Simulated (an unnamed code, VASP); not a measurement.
**WS2: VASP beside the unnamed code**

Aim: how closely do two programs agree when they are given the same cell, functional and k mesh? The structure shown is the start of the unnamed-code relaxation below; VASP solves that cell, so the two are compared at the walk's first step.

Calculated with the unnamed code; plane waves, with VASP 6.6.1 beside it; PBEsol.

## (1) The starting structure

The cell holds 3 atoms: 1 W and 2 S. Cell: a = 3.303 Å, b = 3.303 Å, c = 30.000 Å, α = 90.0°, β = 90.0°, γ = 120.0°. Vacuum lies along c.

## (2) the unnamed code: relaxation, PBEsol

The unnamed code runs on its PAW soft_1 files.

The two programs are compared at the cell with which this relaxation starts, whose forces are those of its first step.

Contents of input.yaml:

```yaml
crystal:
  lattice:
    - [3.3031390404, 0.0, 0.0]
    - [-1.6515695202, 2.8606023212, 0.0]
    - [0.0, 0.0, 30.0]
  atoms:
    - { symbol: W, position: [0.3333333333, 0.6666666667, 0.3333333333] }
    - { symbol: S, position: [0.6666666667, 0.3333333333, 0.3841089052] }
    - { symbol: S, position: [0.6666666667, 0.3333333333, 0.2825577614] }
  periodic: [true, true, false]
kpoints:
  mp_grid: { grid: [12, 12, 1] }
hamiltonian:
  xc: pbesol
  pseudopotentials: { kind: paw, paw: { folder: soft_1 }, xc_functional: pbe }
scf:
  occupations: { method: fixed }
output:
  forces: true
  stress: true
  eigenvalues: true
relax:
  adjacent_minimum: "off"
  f_tol: 0.001
  max_steps: 60
```

Launch:

```bash
$ dft run input.yaml --threads 4 --pin off --max-ram 16384MiB --backend cpu --events-out ev --progress --plain --runs-dir out
```

Numbers of over 12 decimals in the logs are rounded to 6 here.

Log:

```text
Warning: output.stress: scf.convergence.dr2_threshold = 1e-9 eV (the default of a walk held to its f_tol) is looser than the 3e-10 eV advised for a printed stress (1e-10 eV for each atom of the cell: 3). What an SCF threshold leaves in a stress goes as its square root, and in the free energy as the threshold itself, and one threshold admits the most on a small cell: [figures from the program's tests cut] Every solve  [...]
Engine: dft, aarch64-unknown-linux-gnu
Pseudopotentials: kind: paw
Pseudopotential: W, paw, valence charge 14, recommended cutoff 420 eV (normal), soft_1/W.paw
Pseudopotential: S, paw, valence charge 6, recommended cutoff 420 eV (normal), soft_1/S.paw
Functional definition: PBEsol
  exchange = pbesol_x
  correlation = pbesol_c
Crystal: 3 atoms, lattice volume = 283.469 Å³
Basis set: ecut = 420 eV, 5633 PW (Γ), exchange–correlation on 48×48×432 points (8 copies of the dense FFT grid, shifted against one another)
Bands: 17, of which v1, the nominal top of the filled ones, is band 13 counted from 1 (12 counted from 0)
Symmetry: 12 space group operations
Space group: P-6m2 (ITA 187), of the structure as read, at distance tolerance 6.6e-5 Å
k-points: 19 of 144 (time reversal used)
Non-local potential: W, projectors of the file, l = 0: 3, l = 1: 2, l = 2: 2, l = 3: 1
Non-local potential: S, projectors of the file, l = 0: 2, l = 1: 2, l = 2: 1
PAW form: soft (Blöchl's): semilocal exchange-correlation on the pseudo side does not see the compensation charge
PAW frozen core: W, regenerated for the run's functional, and the local potential with it (the file was generated under x = pbe(κ = 0.804, μ = 0.219515), c = pbe(β = 0.066725))
PAW frozen core: S, regenerated for the run's functional, and the local potential with it (the file was generated under x = pbe(κ = 0.804, μ = 0.219515), c = pbe(β = 0.066725))
PAW one-centre angular grid: W, 590 points (default); XC on 64 Gauss nodes
PAW one-centre angular grid: S, 110 points (default); XC on 64 Gauss nodes
Initial density: superposition of atomic densities (neutral atoms: chi_scale 0, normalization atom)
Initial wavefunctions: pseudopotential atomic-orbital guess
Functional: x = pbesol(κ = 0.804, μ = 0.123457), c = pbesol(β = 0.046)
SCF iter   1: F=—  HF=-12030.261162 eV  |F-HF|=—  |Δ(HF+E_count)|=         —  Δρ=2.08e-2  dr2=1.37e0  ethr=3.10e-3  ⟨swp⟩=7.9  Hψ=2320  notcnv=0  defer=25
preconditioner: auto → none  [insulator: Δε(μ)=0.859 eV  Ē_g=8.732 eV  n_scr=16 (ndim 8)  ℏωp=9.4 eV  f_vac=0.763  ε∞_Penn≈2.1]
SCF iter   2: F=—  HF=-12029.979328 eV  |F-HF|=—  |Δ(HF+E_count)|=   2.82e-1  Δρ=1.19e-2  dr2=7.74e-1  ethr=3.10e-3  ⟨swp⟩=4.6  Hψ=1042  notcnv=0  defer=31
SCF iter   3: F=—  HF=-12029.930063 eV  |F-HF|=—  |Δ(HF+E_count)|=   4.93e-2  Δρ=8.63e-3  dr2=5.17e-1  ethr=2.98e-3  ⟨swp⟩=4.4  Hψ=703  notcnv=0  defer=33
SCF iter   4: F=—  HF=-12029.851343 eV  |F-HF|=—  |Δ(HF+E_count)|=   7.87e-2  Δρ=4.35e-3  dr2=9.00e-2  ethr=1.99e-3  ⟨swp⟩=2.3  Hψ=576  notcnv=0  defer=34
SCF iter   5: F=—  HF=-12029.842452 eV  |F-HF|=—  |Δ(HF+E_count)|=   8.89e-3  Δρ=7.67e-4  dr2=2.03e-3  ethr=3.46e-4  ⟨swp⟩=3.7  Hψ=607  notcnv=0  defer=37
SCF iter   6: F=—  HF=-12029.842263 eV  |F-HF|=—  |Δ(HF+E_count)|=   1.89e-4  Δρ=3.21e-4  dr2=4.88e-4  ethr=7.80e-6  ⟨swp⟩=3.7  Hψ=807  notcnv=0  defer=38
SCF iter   7: F=—  HF=-12029.842160 eV  |F-HF|=—  |Δ(HF+E_count)|=   1.04e-4  Δρ=7.40e-5  dr2=1.43e-5  ethr=1.88e-6  ⟨swp⟩=3.4  Hψ=660  notcnv=0  defer=38
SCF iter   8: F=—  HF=-12029.842144 eV  |F-HF|=—  |Δ(HF+E_count)|=   1.60e-5  Δρ=4.03e-5  dr2=3.95e-6  ethr=5.48e-8  ⟨swp⟩=3.6  Hψ=722  notcnv=0  defer=37
SCF iter   9: F=—  HF=-12029.842143 eV  |F-HF|=—  |Δ(HF+E_count)|=   1.05e-6  Δρ=1.04e-5  dr2=9.59e-7  ethr=1.52e-8  ⟨swp⟩=3.2  Hψ=689  notcnv=0  defer=37
SCF iter  10: F=-12029.842142 eV  HF=-12029.842142 eV  |F-HF|=9.98e-9  |Δ(HF+E_count)|=   1.88e-7  Δρ=2.75e-6  dr2=1.64e-8  ethr=3.85e-10  ⟨swp⟩=15.7  Hψ=3409  notcnv=0
SCF 1 converged in 10 iterations: F = -12029.842142 eV  dr2 = 1.64e-8
  greatest PAW one-centre occupation: 0.999 electrons in one spin orbital (limit 2), on the W atom at site 0 (counted from 0), in its partial waves of l = 0
relax step   1: F+E_penalty+E_count = -12029.84214243 eV  Δ(F+E_penalty+E_count) = +0.000e0 eV  max|allowed force component| = 1.941e-1 eV/Å  Δτ_max = 0.0000 Å  (10 SCF iters, dr2 threshold 1.00e-7 eV, accepted)
[...]
relax step   2: F+E_penalty+E_count = -12029.84292079 eV  Δ(F+E_penalty+E_count) = -7.784e-4 eV  max|allowed force component| = 1.529e-1 eV/Å  Δτ_max = 0.0177 Å  (5 SCF iters, dr2 threshold 2.35e-6 eV, accepted)
[...]
relax step   3: F+E_penalty+E_count = -12029.84409072 eV  Δ(F+E_penalty+E_count) = -1.170e-3 eV  max|allowed force component| = 8.845e-4 eV/Å  Δτ_max = 0.0076 Å  (5 SCF iters, dr2 threshold 1.46e-6 eV, accepted)
[...]
relax step   4: F+E_penalty+E_count = -12029.84409073 eV  Δ(F+E_penalty+E_count) = -1.362e-8 eV  max|allowed force component| = 9.149e-4 eV/Å  Δτ_max = 0.0000 Å  (5 SCF iters, accepted)
SCF converged after 5 iterations
Free energy (F): -12029.844091 eV
Harris-Foulkes:  -12029.844091 eV  (|F-HF|=3.46e-11)
Internal energy: -12029.844091 eV  (E = F + TS)
E sigma→0 (E₀):  -12029.844091 eV
Fermi energy:    -5.494986 eV
--- Per-component energies (eV) ---
  E_band       = -626.045557
  E_kinetic    = 629.605250
  E_local      = -41062.093352  (includes V_loc(G=0)·N_el)
  E_nonlocal   = 46.617349
  E_hartree    = 20168.683096
  E_xc         = -440.499961
  E_vxc        = -394.435266  (∫ρ·V_xc dr)
  E_paw        = -9635.345422  (= ΣΔE_a)
  E_vpaw       = -183.106110  (= ΣTr[D̂ρ^β])
  E_aug_tail   = 0.000153  (compensation charges beyond the density's cutoff)
  E_ewald      = 18262.843041
  E_core_change = 0.345757  (= ΣΔE_core)
  E_smearing   = -0.000000  (= −TS)
  E_closure    = -0.000000  (closes the sum)
  Σ components = -12029.844091   (vs F -12029.844091, Δ=0.00e0)
--- Forces (eV/Å), atoms counted from 1 ---
  atom   1  W      0.00000000     0.00000000     0.00000000
  atom   2  S     -0.00000000    -0.00000000     0.00091494
  atom   3  S     -0.00000000    -0.00000000    -0.00091494
  max |Σ_I F_I| component: 6.94e-17 eV/Å
--- 2D stress c σ (N/m, compression-positive) ---
       -7.669321      -0.000000      -0.000000
       -0.000000      -7.669321       0.000000
        0.000000       0.000000       0.000000
  P = ½ c Tr σ = -7.6693 N/m
--- Band table (eV; the first three rows and the last of 19) ---
  k-point 0: bands = [... 9 lower, -7.8327, -7.8327, -7.5090, -5.4950, -3.2744, -3.2744, -2.9379, -2.9379]
  k-point 1: bands = [... 9 lower, -8.2876, -7.9872, -7.2059, -5.6062, -3.3661, -3.1288, -3.0708, -3.0385]
  k-point 2: bands = [... 9 lower, -8.6944, -8.3526, -7.0841, -5.9854, -3.3738, -3.3447, -3.2703, -2.5841]
  k-point 18: bands = [... 9 lower, -9.7489, -8.9097, -7.8865, -6.0037, -4.6564, -2.2838, -2.0874, -0.9219]
--- Relaxed structure (4 steps of the walk, 4 accepted, 0 SCFs on fresh bases) ---
  F+E_penalty+E_count = -12029.84409073 eV   max|allowed force component| = 9.149e-4 eV/Å
  cell:  # Å, volume = 283.4690 Å³
    - [3.303139, 0.0, 0.0]
    - [-1.651570, 2.860602, 0.0]
    - [0.0, 0.0, 30.0]
  atoms:
    - { symbol: W, position: [0.333333, 0.666667, 0.333333] }
    - { symbol: S, position: [0.666667, 0.333333, 0.383774] }
    - { symbol: S, position: [0.666667, 0.333333, 0.282892] }
```

It took 10 s on 4 threads of Arm Neoverse V2, shared host; peak memory 0.54 GiB.

## (3) VASP: single point, PBEsol, start cell, pair 1

The same cell, functional and mesh now go to VASP, with its own data sets.

Lines of VASP's logs that name or quote its potential files are left out.

Contents of INCAR:

```
SYSTEM = WS2
PREC = Accurate
ENCUT = 520
EDIFF = 1E-06
NELM = 120
ISMEAR = 0
SIGMA = 0.01
LREAL = .FALSE.
ALGO = Normal
GGA = PS
NBANDS = 15
LASPH = .TRUE.
LORBIT = 11
LWAVE = .FALSE.
LCHARG = .FALSE.
ISIF = 2
LDIPOL = .TRUE.
IDIPOL = 3
DIPOL = 0.5 0.5 0.333
LVHAR = .TRUE.
GGA_COMPAT = .FALSE.
EFERMI = MIDGAP
NELMDL = -8
KPAR = 2
```

Contents of POSCAR:

```
WS2
1.0
    3.3031390404      0.0000000000      0.0000000000
   -1.6515695202      2.8606023212      0.0000000000
    0.0000000000      0.0000000000     30.0000000000
W S
1 2
Direct
    0.3333332959      0.6666665918      0.3333333333
    0.6666666292      0.3333332585      0.3841088999
    0.6666666292      0.3333332585      0.2825577666
```

Contents of KPOINTS:

```
Automatic mesh
0
Gamma
12 12 1
0 0 0
```

PAW data sets: W and S (PBE family, release 64).

Launch:

```bash
$ mpirun -np 2 vasp_std
```

Log:

```text
[banner, memory and clock lines left out]
running    2 mpi-ranks, on    1 nodes
 distrk:  each k-point on    1 cores,    2 groups
 distr:  one band on    1 cores,    1 groups

 POSCAR found type information on POSCAR W S
 POSCAR found :  2 types and       3 ions
|                                                                             |
|               ----> ADVICE to this user running VASP <----                  |
|                                                                             |
|     You enforced a specific xc type in the INCAR file but a different       |
|     [... a line on the potential file left out ...]
|     I HOPE YOU KNOW WHAT YOU ARE DOING!                                     |
|                                                                             |

 LDA part: xc-table for (Slater+PW92), standard interpolation
 POSCAR, INCAR and KPOINTS ok, starting setup
 FFT: planning ... GRIDC
 FFT: planning ... GRID_SOFT
 FFT: planning ... GRID
 WAVECAR not read
 entering main loop
       N       E                     dE             d eps       ncg     rms          rms(c)
DAV:   1     0.136072690374E+03    0.13607E+03   -0.56321E+03   570   0.838E+02
DAV:   2    -0.650403200183E+01   -0.14258E+03   -0.13091E+03   979   0.155E+02
DAV:   3    -0.261681557498E+02   -0.19664E+02   -0.19489E+02   824   0.734E+01
DAV:   4    -0.266069440128E+02   -0.43879E+00   -0.43621E+00   752   0.135E+01
DAV:   5    -0.266182177898E+02   -0.11274E-01   -0.11269E-01   768   0.210E+00
DAV:   6    -0.266186500034E+02   -0.43221E-03   -0.43220E-03   791   0.423E-01
DAV:   7    -0.266186651425E+02   -0.15139E-04   -0.15139E-04   803   0.741E-02
DAV:   8    -0.266186659934E+02   -0.85092E-06   -0.85094E-06   749   0.171E-02    0.254E+01
DAV:   9    -0.252806230665E+02    0.13380E+01   -0.39328E+00   862   0.139E+01    0.107E+01
DAV:  10    -0.251440099993E+02    0.13661E+00   -0.10097E+00   724   0.824E+00    0.580E+00
DAV:  11    -0.250704469658E+02    0.73563E-01   -0.14203E-01   766   0.310E+00    0.804E-01
DAV:  12    -0.250691816226E+02    0.12653E-02   -0.23114E-02   773   0.104E+00    0.352E-01
DAV:  13    -0.250681739207E+02    0.10077E-02   -0.37357E-03   801   0.440E-01    0.165E-01
DAV:  14    -0.250680538731E+02    0.12005E-03   -0.38727E-04   752   0.154E-01    0.775E-02
[...]
DAV:  19    -0.250681702244E+02   -0.41909E-04   -0.45476E-06   675   0.114E-02    0.228E-03
DAV:  20    -0.250681852971E+02   -0.15073E-04   -0.36599E-07   644   0.404E-03    0.253E-03
DAV:  21    -0.250682058557E+02   -0.20559E-04   -0.89542E-07   587   0.253E-03    0.998E-04
DAV:  22    -0.250682111896E+02   -0.53338E-05   -0.18364E-07   615   0.126E-03    0.388E-04
DAV:  23    -0.250682168078E+02   -0.56183E-05   -0.14173E-07   537   0.114E-03    0.427E-04
DAV:  24    -0.250682194067E+02   -0.25989E-05   -0.86029E-08   572   0.752E-04    0.328E-04
DAV:  25    -0.250682205987E+02   -0.11920E-05   -0.24006E-08   565   0.423E-04    0.161E-04
DAV:  26    -0.250682212983E+02   -0.69963E-06   -0.13386E-08   551   0.337E-04
   1 F= -.25068221E+02 E0= -.25068221E+02  d E =0.000000E+00
```

From OUTCAR (step 3):

```text
ion  position               nearest neighbor table
   1  0.333  0.667  0.333-   2 2.44   2 2.44   2 2.44   3 2.44   3 2.44   3 2.44
   2  0.667  0.333  0.384-   1 2.44   1 2.44   1 2.44
   3  0.667  0.333  0.283-   1 2.44   1 2.44   1 2.44

  LATTYP: Found a hexagonal cell.
 ALAT       =     3.3031390404
 C/A-ratio  =     9.0822698146

 Subroutine GETGRP returns: Found 12 space group operations
 (whereof  6 operations were pure point group operations)

The static configuration has the point symmetry C_3v.
 The point group associated with its full space group is D_3h.

 Found     19 irreducible k-points:

   k-points           NKPTS =     19   k-points in BZ     NKDIM =     19   number of bands    NBANDS=     15

   dimension x,y,z NGX =    28 NGY =   28 NGZ =  224
   dimension x,y,z NGXF=    56 NGYF=   56 NGZF=  448

   ENCUT  =  520.0 eV  38.22 Ry    6.18 a.u.   6.14  6.14 55.78*2*pi/ulx,y,z

   NELECT =      18.0000    total number of electrons

 k-points in reciprocal lattice and weights: Automatic mesh
   0.00000000  0.00000000  0.00000000       0.007
   0.08333333 -0.00000000  0.00000000       0.042
   0.16666667 -0.00000000  0.00000000       0.042
   0.25000000  0.00000000  0.00000000       0.042
   0.33333333 -0.00000000  0.00000000       0.042
   0.41666667  0.00000000  0.00000000       0.042
   0.50000000  0.00000000  0.00000000       0.021
   0.08333333  0.08333333  0.00000000       0.042
   0.16666667  0.08333333  0.00000000       0.083
[...]
0.33333333  0.25000000  0.00000000       0.083
   0.33333333  0.33333333  0.00000000       0.014

 dipolmoment           0.000000      0.000000      0.000001 electrons x Angstroem

 average (electrostatic) potential at core
       1 -49.2418       2 -95.0866       3 -95.0866

 E-fermi :  -2.8849

 k-point     1 :       0.0000    0.0000    0.0000
  band No.  band energies     occupation
    ...
      5      -6.7987      2.00000
      6      -5.5771      2.00000
      7      -5.5771      2.00000
      8      -5.3274      2.00000
      9      -3.3456      2.00000
     10      -1.0683      0.00000
     11      -1.0683      0.00000
     12      -0.7677      0.00000
     13      -0.7677      0.00000
     14       0.8856      0.00000
    ...

 k-point     2 :       0.0833   -0.0000    0.0000
  band No.  band energies     occupation
    ...
      5      -6.7003      2.00000
      6      -6.0509      2.00000
      7      -5.7317      2.00000
      8      -5.0095      2.00000
      9      -3.4519      2.00000
     10      -1.1620      0.00000
     11      -0.9609      0.00000
     12      -0.8693      0.00000
     13      -0.8668      0.00000
     14       1.3248      0.00000
    ...

 k-point     3 :       0.1667   -0.0000    0.0000
  band No.  band energies     occupation
    ...
      5      -6.6801      2.00000
      6      -6.4258      2.00000
      7      -6.0974      2.00000
      8      -4.8984      2.00000
      9      -3.8162      2.00000
     10      -1.2112      0.00000
     11      -1.1448      0.00000
     12      -1.0954      0.00000
     13      -0.3956      0.00000
     14       2.1031      0.00000
    ...

  Total       -4.9270017     -4.9270017     -0.7599016      0.0000000      0.0000000      0.0000000
  in kB      -27.8475951    -27.8475951     -4.2949916      0.0000000      0.0000000      0.0000000
  external PRESSURE =     -19.9967273 kB  Pullay stress =       0.0000000 kB

  energy-cutoff  :      520.00
  volume of cell :      283.47
      direct lattice vectors                 reciprocal lattice vectors
     3.303139040  0.000000000  0.000000000     0.302742327  0.174788364  0.000000000
    -1.651569520  2.860602321  0.000000000     0.000000000  0.349576728  0.000000000
     0.000000000  0.000000000 30.000000000     0.000000000  0.000000000  0.033333333

 POSITION                                       TOTAL-FORCE (eV/Angst)
 -----------------------------------------------------------------------------------
     -0.00000      1.90707     10.00000        -0.000000     -0.000000      0.000000
      1.65157      0.95353     11.52327         0.000000      0.000000     -0.241180
      1.65157      0.95353      8.47673        -0.000000      0.000000      0.241180
 -----------------------------------------------------------------------------------
    total drift:                                0.000000      0.000232      0.000005

  FREE ENERGIE OF THE ION-ELECTRON SYSTEM (eV)
  ---------------------------------------------------
  free  energy   TOTEN  =       -25.0682212983 eV

  energy  without entropy=      -25.0682212983  energy(sigma->0) =      -25.06822130

 vacuum level on the upper side and lower side of the slab         2.174         2.174

 total charge
# of ion       s       p       d       tot
------------------------------------------
    1        0.541   0.645   4.152   5.338
    2        1.350   2.323   0.000   3.672
    3        1.350   2.323   0.000   3.672
--------------------------------------------------
tot          3.240   5.290   4.152  12.683

[... 3 further parts left out ...]
```

The run ends at a pressure of -2.00 GPa, with forces up to 0.24 eV/Å.

## (4) Side by side

Known differences besides the potentials themselves: fixed occupations in the unnamed code, narrow Gaussian smearing in VASP; the unnamed code cuts the interaction across the vacuum, VASP repeats the sheet with a dipole correction (LDIPOL); the data sets hold 26 valence electrons in the unnamed code (on its PAW soft_1 files) and 18 in VASP; the cutoff is 420 eV in the unnamed code and 520 eV in VASP; the unnamed code makes its cores anew for this functional, VASP keeps those of its PBE data sets. Total energies have different zeros and are not compared.

Forces (eV/Å; atoms numbered as in POSCAR):

| atom | unnamed code x, y, z | VASP x, y, z |
| --- | --- | --- |
| W1 | 0.000, 0.000, 0.000 | 0.000, 0.000, 0.000 |
| S2 | 0.000, 0.000, -0.194 | 0.000, 0.000, -0.241 |
| S3 | 0.000, 0.000, 0.194 | 0.000, 0.000, 0.241 |

The forces differ by 22 meV/Å r.m.s., which is 19.5 % of the r.m.s. force of 0.114 eV/Å (both taken over all components). Where the cell holds vacuum, a pressure given here is an average over it and none of the material.

## (5) Other set-ups

Further runs change the set-up of one program: the unnamed code's method, potentials or start, or VASP's data sets, cutoff or form of LDA. The table gives that difference for each run.

| run | r.m.s. force difference (meV/Å) |
| --- | --- |
| as above | 22 |
| VASP with the data sets W_sv and S and a cutoff of 400 eV | 9.1 |

## (6) the unnamed code: relaxation, PBEsol

The two programs are compared at the cell with which this relaxation starts, whose forces are those of its first step.

The structure compared here is the start of the unnamed-code relaxation; VASP solves that cell, so the two are compared at the walk's first step.

input.yaml, the sections that differ from step 2:

```yaml
crystal:
  lattice:
    - [3.082929771, 0.0, 0.0]
    - [-1.5414648855, 2.7243831631, 0.0]
    - [0.0, 0.0, 30.0]
  atoms:
    - { symbol: W, position: [0.33374015, 0.6674802999, 0.3333333333] }
    - { symbol: S, position: [0.6664632583, 0.3329265167, 0.3857549073] }
    - { symbol: S, position: [0.6664632583, 0.3329265167, 0.2809117594] }
  periodic: [true, true, false]
# kpoints, hamiltonian, scf, output, relax: as in step 2
```

Launch:

```bash
$ dft run input.yaml --threads 4 --pin off --max-ram 16384MiB --backend cpu --events-out ev --progress --plain --runs-dir out
```

Log:

```text
[...]
Crystal: 3 atoms, lattice volume = 251.972 Å³
Basis set: ecut = 420 eV, 4885 PW (Γ), exchange–correlation on 48×48×432 points (8 copies of the dense FFT grid, shifted against one another)
Bands: 17, of which v1, the nominal top of the filled ones, is band 13 counted from 1 (12 counted from 0)
Symmetry: 4 space group operations
[...]
--- Relaxed structure (4 steps of the walk, 4 accepted, 0 SCFs on fresh bases) ---
  F+E_penalty+E_count = -12030.05252915 eV   max|allowed force component| = 1.065e-4 eV/Å
  cell:  # Å, volume = 251.9725 Å³
    - [3.082929771, 0.0, 0.0]
    - [-1.5414648855, 2.7243831631, 0.0]
    - [0.0, 0.0, 30.0]
  atoms:
    - { symbol: W, position: [0.334146, 0.668292, 0.333333] }
    - { symbol: S, position: [0.666260, 0.332521, 0.385949] }
    - { symbol: S, position: [0.666260, 0.332521, 0.280718] }
[key lines of the parts left out:]
SCF converged after 5 iterations
Free energy (F): -12030.052529 eV
Fermi energy:    -5.692480 eV
P = ½ c Tr σ = 1.9869 N/m
```

Run time: 20 s. Hardware: 4 threads of Arm Neoverse V2, shared host; peak memory 0.59 GiB.

(Continued in part 2 of 2.)

[Lines on the potential files, build, host, timing and source positions are cut from VASP's logs without a mark.]

[Logs are printed without paths, hosts, clocks, repeated set-up lines and the standing remarks that a program may print on its own settings, such as how far it seeks lower states.]

[Hosts, paths, dates, database ids (printed as entryN), source tags and the programs' standing remarks are cut or masked in the printed files.]

[VASP runs that did not converge can be left out without a line of their own.]
